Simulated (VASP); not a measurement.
# How strain moves the gap of CdS (Hawleyite), part 3 of 4

Aim: follow the gap and pressure of CdS (Hawleyite) through compression, expansion and shear. All runs use LDA. The start is a cell from a database of measured crystal structures.

VASP 6.6.1; LDA; plane waves and PAW (Cd, S).

Still holding for the runs below: Spin-orbit coupling is off here; it would split degenerate levels.

So far, least gap on mesh and path (eV): step 3 (bands, cell as listed) 0.890; step 4 (cell volume +4.0 %) 0.804; step 5 (cell volume +8.0 %) 0.720.

## 6. Bands, sheared, principal strains -2.8, -0.5, +3.4 %

The cell is sheared at fixed volume, which lowers its symmetry.

File INCAR:

```
SYSTEM = CdS
PREC = Accurate
ENCUT = 400
EDIFF = 1E-06
NELM = 100
ISMEAR = -1
SIGMA = 0.05
LREAL = .FALSE.
ALGO = Normal
GGA = CA
NBANDS = 21
LORBIT = 11
LWAVE = .FALSE.
LCHARG = .FALSE.
KPAR = 2
```

File POSCAR:

```
CdS
1.0
   -0.0529870000      2.9355920000      2.8924540000
    2.9839480000     -0.0052190000      2.8446860000
    2.9548520000      2.8587280000      0.0238770000
Cd S
1 1
Direct
    0.0000000000      0.0000000000      0.0000000000
    0.2500000000      0.2500000000      0.2500000000
```

File KPOINTS:

```
Automatic mesh
0
Gamma
7 7 7
0 0 0
```

File KPOINTS_OPT:

```
Line mode
16
Line-mode
Reciprocal
  0.00000000   0.50000000   0.00000000 X
  0.00000000   0.00000000   0.00000000 GAMMA

  0.00000000   0.00000000   0.00000000 GAMMA
  0.50000000   0.00000000   0.00000000 Y

  0.50000000   0.50000000   0.00000000 L
  0.00000000   0.00000000   0.00000000 GAMMA

  0.00000000   0.00000000   0.00000000 GAMMA
 -0.50000000  -0.50000000  -0.50000000 Z

 -0.50000000   0.00000000  -0.50000000 N
  0.00000000   0.00000000   0.00000000 GAMMA

  0.00000000   0.00000000   0.00000000 GAMMA
  0.00000000  -0.50000000  -0.50000000 M

  0.00000000   0.00000000  -0.50000000 R
  0.00000000   0.00000000   0.00000000 GAMMA
```

The projector-augmented-wave data sets are Cd and S (LDA family, release 64).

Started as:

```
> mpirun -np 2 vasp_std
```

Log:

```text
[... set-up lines as in an earlier step ...]
 entering main loop
       N       E                     dE             d eps       ncg     rms          rms(c)
DAV:   1     0.976730136641E+02    0.97673E+02   -0.75802E+03  7608   0.635E+02
DAV:   2    -0.380700862172E+01   -0.10148E+03   -0.94418E+02  8287   0.193E+02
DAV:   3    -0.787748242838E+01   -0.40705E+01   -0.40480E+01  8796   0.402E+01
DAV:   4    -0.789879449803E+01   -0.21312E-01   -0.21309E-01  8075   0.288E+00
DAV:   5    -0.789898466040E+01   -0.19016E-03   -0.19016E-03  8883   0.253E-01    0.813E+00
DAV:   6    -0.741143619748E+01    0.48755E+00   -0.46976E-01  9585   0.884E+00    0.650E+00
DAV:   7    -0.738490584136E+01    0.26530E-01   -0.13341E-01  8619   0.208E+00    0.301E+00
DAV:   8    -0.737934269515E+01    0.55631E-02   -0.13640E-02  8084   0.113E+00    0.234E-01
DAV:   9    -0.737894592095E+01    0.39677E-03   -0.12265E-03  8808   0.453E-01    0.713E-02
DAV:  10    -0.737894346985E+01    0.24511E-05   -0.11770E-04  8212   0.108E-01    0.589E-02
DAV:  11    -0.737895178581E+01   -0.83160E-05   -0.36858E-05  8112   0.346E-02    0.228E-02
DAV:  12    -0.737894926086E+01    0.25250E-05   -0.44661E-06  8723   0.225E-02    0.722E-03
DAV:  13    -0.737894934004E+01   -0.79187E-07   -0.94875E-07  5515   0.499E-03
   1 F= -.73789493E+01 E0= -.73789481E+01  d E =-.238494E-05
 Start KPOINTS_OPT (optional k-point list driver)
k-point batch [1-112\112]
       N       E                     dE             ncg
DAV:   1     0.440345115352E+04   -0.25965E+05     4904
DAV:   2    -0.727002631860E+04   -0.11673E+05     5451
DAV:   3    -0.775804798614E+04   -0.48802E+03     5637
DAV:   4    -0.776047737051E+04   -0.24294E+01     5431
DAV:   5    -0.776049740293E+04   -0.20032E-01     5768
DAV:   6    -0.776049765171E+04   -0.24878E-03     5496
DAV:   7    -0.776049765527E+04   -0.35529E-05     5119
DAV:   8    -0.776049765550E+04   -0.23310E-06     3736
```

Run time: 49 s. Hardware: 2 MPI ranks of AMD EPYC 9R45, shared host; peak memory 0.53 GiB; 96 s of CPU time.

From OUTCAR (step 6):

```text
   k-points           NKPTS =    172   k-points in BZ     NKDIM =    172   number of bands    NBANDS=     21

   ENCUT  =  400.0 eV  29.40 Ry    5.42 a.u.   6.72  6.72  6.70*2*pi/ulx,y,z

   NELECT =      18.0000    total number of electrons

 E-fermi :   1.6239

 k-point     1 :       0.0000    0.0000    0.0000
  band No.  band energies     occupation
    ...
      5      -6.1755      2.00000
      6      -6.1556      2.00000
      7       1.0176      1.99999
      8       1.1383      1.99988
      9       1.2150      1.99944
     10       2.0111      0.00087
     11       7.2406      0.00000
     12       7.5519      0.00000
     13       7.7286      0.00000
     14      12.1013      0.00000
    ...

  Total       -0.9268991     -0.6710642     -0.5862701      0.4394381     -0.3987287      0.1024786
  in kB      -29.9314059    -21.6699896    -18.9318222     14.1903249    -12.8757383      3.3092375
  external PRESSURE =     -23.5110726 kB  Pullay stress =       0.0000000 kB

 POSITION                                       TOTAL-FORCE (eV/Angst)
 -----------------------------------------------------------------------------------
      0.00000      0.00000      0.00000         0.147100     -0.024220     -0.155987
      1.47145      1.44728      1.44025        -0.147100      0.024220      0.155987
 -----------------------------------------------------------------------------------
    total drift:                                0.000094      0.000013     -0.000113

  FREE ENERGIE OF THE ION-ELECTRON SYSTEM (eV)
  ---------------------------------------------------
  free  energy   TOTEN  =        -7.3789493400 eV

  energy  without entropy=       -7.3789469551  energy(sigma->0) =       -7.37894815

[... 1 part as in an earlier step ...]

[... 14 further parts left out ...]
```

The path and its labels are those of the sheared lattice, so a letter need not mean the same point as in the unstrained cell.

This step gave:

* irreducible k-points: 172
* symmetry operations: 1
* free energy (TOTEN): -7.379 eV
* Fermi energy: 1.624 eV
* pressure: -2.351 GPa
* least gap on mesh and path: 0.7961 eV
* least direct gap on mesh and path: 0.7961 eV

The electronic bands at the labelled points (eV, zero at the valence-band top; v1 is the highest filled band, c1 the lowest empty one):

```tsv
point	v4	v3	v2	v1	c1	c2	c3	c4
X	-6.99	-4.60	-0.93	-0.79	2.68	6.64	6.81	7.19
0.47 of the way	-7.37	-2.85	-0.58	-0.50	2.52	6.01	6.76	6.91
Γ	-7.37	-0.20	-0.08	0.00	0.80	6.03	6.34	6.51
0.53 of the way	-7.37	-2.91	-0.54	-0.38	2.59	5.90	6.83	7.04
Y	-7.03	-4.59	-0.85	-0.66	2.80	6.73	6.96	7.10
jump to L	-6.89	-4.01	-2.20	-1.98	3.12	3.94	9.04	10.19
0.47 of the way	-7.33	-2.57	-1.38	-1.19	3.44	4.32	7.80	8.15
Γ	-7.37	-0.20	-0.08	0.00	0.80	6.03	6.34	6.51
0.47 of the way	-7.37	-2.46	-0.57	-0.37	2.39	5.93	6.56	7.02
Z	-6.99	-4.61	-0.98	-0.76	2.63	6.49	7.06	7.18
jump to N	-6.92	-4.10	-2.07	-1.98	3.20	4.04	8.86	10.17
0.47 of the way	-7.33	-2.62	-1.31	-1.18	3.42	4.40	7.78	8.08
Γ	-7.37	-0.20	-0.08	0.00	0.80	6.03	6.34	6.51
0.47 of the way	-7.34	-2.43	-1.04	-0.88	3.11	4.79	7.63	7.90
M	-6.99	-4.30	-2.00	-1.79	3.30	4.33	8.57	10.43
jump to R	-6.97	-4.61	-1.01	-0.85	2.59	6.48	6.86	7.26
0.53 of the way	-7.38	-2.43	-0.56	-0.44	2.37	6.01	6.59	6.86
Γ	-7.37	-0.20	-0.08	0.00	0.80	6.03	6.34	6.51
```

Of the projections kept (Cd, S), the largest for each band there; the rest of the weight can lie on other orbitals:

```tsv
point	v4	v3	v2	v1	c1	c2	c3	c4
X	Cd 0.95	S 0.58	S 0.76	S 0.79	Cd 0.69	Cd 0.80	Cd 0.90	S 0.76
Γ	Cd 1.00	S 0.78	S 0.79	S 0.79	Cd 0.54	Cd 0.99	Cd 0.99	Cd 0.99
Y	Cd 0.96	S 0.58	S 0.77	S 0.79	Cd 0.67	Cd 0.84	S 0.68	Cd 0.69
L	Cd 0.92	Cd 0.55	S 0.78	S 0.77	Cd 0.79	Cd 0.75	S 0.78	Cd 0.50
Γ	Cd 1.00	S 0.78	S 0.79	S 0.79	Cd 0.54	Cd 0.99	Cd 0.99	Cd 0.99
Z	Cd 0.95	S 0.58	S 0.77	S 0.78	Cd 0.70	Cd 0.89	Cd 0.87	S 0.79
```

Force by atom:

```tsv
atom	x (eV/Å)	y (eV/Å)	z (eV/Å)	size
Cd1	0.147	-0.024	-0.156	0.216
S2	-0.147	0.024	0.156	0.216
```

The gap is 0.80 eV, direct at Γ. That is -0.09 eV from the cell as listed. The pressure is -2.35 GPa, and the symmetry operations fall from 24 to 1.

## 7. Bands, volume times 0.96

The cell is compressed evenly, with fractional positions held.

INCAR is that of step 6.

File POSCAR:

```
CdS
1.0
    0.0000000000      2.8770830059      2.8770830059
    2.8770830059      0.0000000000      2.8770830059
    2.8770830059      2.8770830059      0.0000000000
Cd S
1 1
Direct
    0.0000000000      0.0000000000      0.0000000000
    0.2500000000      0.2500000000      0.2500000000
```

KPOINTS is that of step 6.

File KPOINTS_OPT:

```
Line mode
16
Line-mode
Reciprocal
  0.00000000   0.00000000   0.00000000 GAMMA
  0.50000000   0.00000000   0.50000000 X

  0.50000000   0.00000000   0.50000000 X
  0.50000000   0.25000000   0.75000000 W

  0.50000000   0.25000000   0.75000000 W
  0.37500000   0.37500000   0.75000000 K

  0.37500000   0.37500000   0.75000000 K
  0.00000000   0.00000000   0.00000000 GAMMA

  0.00000000   0.00000000   0.00000000 GAMMA
  0.50000000   0.50000000   0.50000000 L

  0.50000000   0.50000000   0.50000000 L
  0.62500000   0.25000000   0.62500000 U

  0.62500000   0.25000000   0.62500000 U
  0.50000000   0.25000000   0.75000000 W

  0.50000000   0.25000000   0.75000000 W
  0.50000000   0.50000000   0.50000000 L

  0.50000000   0.50000000   0.50000000 L
  0.37500000   0.37500000   0.75000000 K

  0.62500000   0.25000000   0.62500000 U
  0.50000000   0.00000000   0.50000000 X
```

Started as:

```
> mpirun -np 2 vasp_std
```

Log:

```text
[... set-up lines as in an earlier step ...]
 entering main loop
       N       E                     dE             d eps       ncg     rms          rms(c)
DAV:   1     0.101021278628E+03    0.10102E+03   -0.75295E+03   904   0.639E+02
DAV:   2    -0.354522011732E+01   -0.10457E+03   -0.97969E+02   958   0.197E+02
DAV:   3    -0.789643341957E+01   -0.43512E+01   -0.43249E+01  1005   0.415E+01
DAV:   4    -0.791951346994E+01   -0.23080E-01   -0.23077E-01   935   0.303E+00
DAV:   5    -0.791970328619E+01   -0.18982E-03   -0.18981E-03   995   0.255E-01    0.889E+00
DAV:   6    -0.743664855521E+01    0.48305E+00   -0.45322E-01  1120   0.910E+00    0.699E+00
DAV:   7    -0.740906316259E+01    0.27585E-01   -0.14068E-01   990   0.215E+00    0.315E+00
DAV:   8    -0.740393264841E+01    0.51305E-02   -0.14986E-02   933   0.123E+00    0.262E-01
DAV:   9    -0.740353214573E+01    0.40050E-03   -0.14271E-03  1019   0.503E-01    0.665E-02
DAV:  10    -0.740352288093E+01    0.92648E-05   -0.12557E-04   958   0.120E-01    0.578E-02
DAV:  11    -0.740353155346E+01   -0.86725E-05   -0.41328E-05   950   0.406E-02    0.264E-02
DAV:  12    -0.740352859176E+01    0.29617E-05   -0.64223E-06  1084   0.304E-02    0.858E-03
DAV:  13    -0.740352872823E+01   -0.13647E-06   -0.13216E-06   779   0.557E-03
   1 F= -.74035287E+01 E0= -.74035284E+01  d E =-.690812E-06
 Start KPOINTS_OPT (optional k-point list driver)
k-point batch [1-20\160]
       N       E                     dE             ncg
DAV:   1     0.528768131397E+03   -0.58437E+04      856
DAV:   2    -0.158829718426E+04   -0.21171E+04      968
DAV:   3    -0.167198367772E+04   -0.83686E+02     1000
DAV:   4    -0.167237525774E+04   -0.39158E+00      968
DAV:   5    -0.167237831109E+04   -0.30533E-02     1005
DAV:   6    -0.167237834589E+04   -0.34806E-04      997
DAV:   7    -0.167237834631E+04   -0.42266E-06      848
[...]
k-point batch [141-160\160]
       N       E                     dE             ncg
DAV:   1     0.269477944279E+03   -0.11196E+05      904
DAV:   2    -0.168982568838E+04   -0.19593E+04      951
DAV:   3    -0.176335441639E+04   -0.73529E+02     1031
DAV:   4    -0.176372258921E+04   -0.36817E+00      960
DAV:   5    -0.176372569693E+04   -0.31077E-02     1046
DAV:   6    -0.176372573603E+04   -0.39101E-04      997
DAV:   7    -0.176372573658E+04   -0.55255E-06      950
```

The job ended after 22 s (2 MPI ranks; peak memory 0.28 GiB).

Parts of OUTCAR (step 7):

```text
   ENCUT  =  400.0 eV  29.40 Ry    5.42 a.u.   6.64  6.64  6.64*2*pi/ulx,y,z

   NELECT =      18.0000    total number of electrons

 E-fermi :   2.0173

 k-point     1 :       0.0000    0.0000    0.0000
  band No.  band energies     occupation
    ...
      5      -5.9028      2.00000
      6      -5.9028      2.00000
      7       1.4967      1.99994
      8       1.4967      1.99994
      9       1.4967      1.99994
     10       2.4744      0.00021
     11       7.8432      0.00000
     12       7.8432      0.00000
     13       7.8432      0.00000
     14      12.7963      0.00000
    ...

  Total        0.0623705      0.0623705      0.0623705      0.0000000      0.0000000      0.0000000
  in kB        2.0979877      2.0979877      2.0979877      0.0000000      0.0000000      0.0000000
  external PRESSURE =       2.0979877 kB  Pullay stress =       0.0000000 kB

 POSITION                                       TOTAL-FORCE (eV/Angst)
 -----------------------------------------------------------------------------------
      0.00000      0.00000      0.00000        -0.000000     -0.000000      0.000000
      1.43854      1.43854      1.43854         0.000000      0.000000     -0.000000
 -----------------------------------------------------------------------------------
    total drift:                                0.000000      0.000000      0.000000

  FREE ENERGIE OF THE ION-ELECTRON SYSTEM (eV)
  ---------------------------------------------------
  free  energy   TOTEN  =        -7.4035287282 eV

  energy  without entropy=       -7.4035280374  energy(sigma->0) =       -7.40352838

[... 4 parts as in an earlier step ...]

[... 12 further parts left out ...]
```

Numbers from this step:

| Item | Value |
| --- | --- |
| irreducible k-points | 20 |
| symmetry operations | 24 |
| free energy (TOTEN) | -7.404 eV |
| Fermi energy | 2.017 eV |
| pressure | 0.2098 GPa |
| least gap on mesh and path | 0.9776 eV |
| least direct gap on mesh and path | 0.9777 eV |

The electronic bands at the labelled points (eV, zero at the valence-band top; v1 is the highest filled band, c1 the lowest empty one):

```tsv
point	v4	v3	v2	v1	c1	c2	c3	c4
Γ	-7.40	0.00	0.00	0.00	0.98	6.35	6.35	6.35
0.53 of the way	-7.34	-2.63	-1.24	-1.24	3.57	4.51	8.16	8.24
X	-6.91	-4.24	-2.07	-2.07	3.24	4.21	9.13	10.79
0.53 of the way	-6.78	-4.22	-2.34	-2.26	4.09	4.81	8.49	8.73
W	-6.68	-4.21	-2.53	-2.40	5.23	5.47	7.10	7.82
0.53 of the way	-6.72	-4.23	-2.72	-1.96	4.49	5.41	7.75	8.35
K	-6.75	-4.24	-2.80	-1.69	4.00	5.39	8.35	8.99
0.53 of the way	-7.35	-2.75	-1.36	-0.41	3.37	5.89	6.66	7.06
Γ	-7.40	0.00	0.00	0.00	0.98	6.35	6.35	6.35
0.47 of the way	-7.40	-2.47	-0.40	-0.40	2.58	6.08	6.86	6.86
L	-6.98	-4.78	-0.83	-0.83	2.84	6.84	6.84	7.34
0.47 of the way	-6.88	-4.56	-1.85	-1.13	3.87	5.81	7.52	7.61
U	-6.75	-4.24	-2.80	-1.69	4.00	5.39	8.35	8.99
0.53 of the way	-6.72	-4.22	-2.70	-2.03	4.61	5.42	7.62	8.26
W	-6.68	-4.21	-2.53	-2.40	5.23	5.47	7.10	7.82
0.47 of the way	-6.83	-4.42	-2.23	-1.42	4.43	5.54	7.08	8.39
L	-6.98	-4.78	-0.83	-0.83	2.84	6.84	6.84	7.34
0.53 of the way	-6.86	-4.50	-2.05	-1.20	4.03	5.72	7.61	7.70
K	-6.75	-4.24	-2.80	-1.69	4.00	5.39	8.35	8.99
jump to U	-6.75	-4.24	-2.80	-1.69	4.00	5.39	8.35	8.99
0.53 of the way	-6.85	-4.24	-2.34	-1.98	3.52	4.50	8.88	10.10
X	-6.91	-4.24	-2.07	-2.07	3.24	4.21	9.13	10.79
```

Of the projections kept (Cd, S), the largest for each band there; the rest of the weight can lie on other orbitals:

```tsv
point	v4	v3	v2	v1	c1	c2	c3	c4
Γ	Cd 1.00	S 0.77	S 0.77	S 0.77	Cd 0.52	Cd 0.99	Cd 0.99	Cd 0.99
X	Cd 0.92	Cd 0.56	S 0.77	S 0.77	Cd 0.77	Cd 0.76	S 0.80	Cd 0.53
W	Cd 0.92	Cd 0.50	S 0.76	S 0.67	S 0.59	Cd 0.52	Cd 0.73	Cd 0.56
K	Cd 0.92	Cd 0.50	S 0.69	S 0.76	Cd 0.76	S 0.52	S 0.72	Cd 0.61
Γ	Cd 1.00	S 0.77	S 0.77	S 0.77	Cd 0.52	Cd 0.99	Cd 0.99	Cd 0.99
L	Cd 0.95	S 0.58	S 0.76	S 0.76	Cd 0.69	Cd 0.90	Cd 0.90	S 0.80
```

The gap is 0.98 eV, direct at Γ. That is +0.09 eV from the cell as listed. The pressure is 0.21 GPa.

(Continued in part 4 of 4.)

[Lines on the potential files, build, host, timing and source positions are cut from VASP's logs without a mark.]

[Logs are printed without paths, hosts, clocks, repeated set-up lines and the standing remarks that a program may print on its own settings, such as how far it seeks lower states.]

[Hosts, paths, dates, database ids (printed as entryN), source tags and the programs' standing remarks are cut or masked in the printed files.]

[A measured line is paired with the nearest computed mode of its activity, which favours agreement.]

[In band tables of VASP the shares of atoms and orbitals are scaled to a sum of 1 inside the atoms' spheres.]
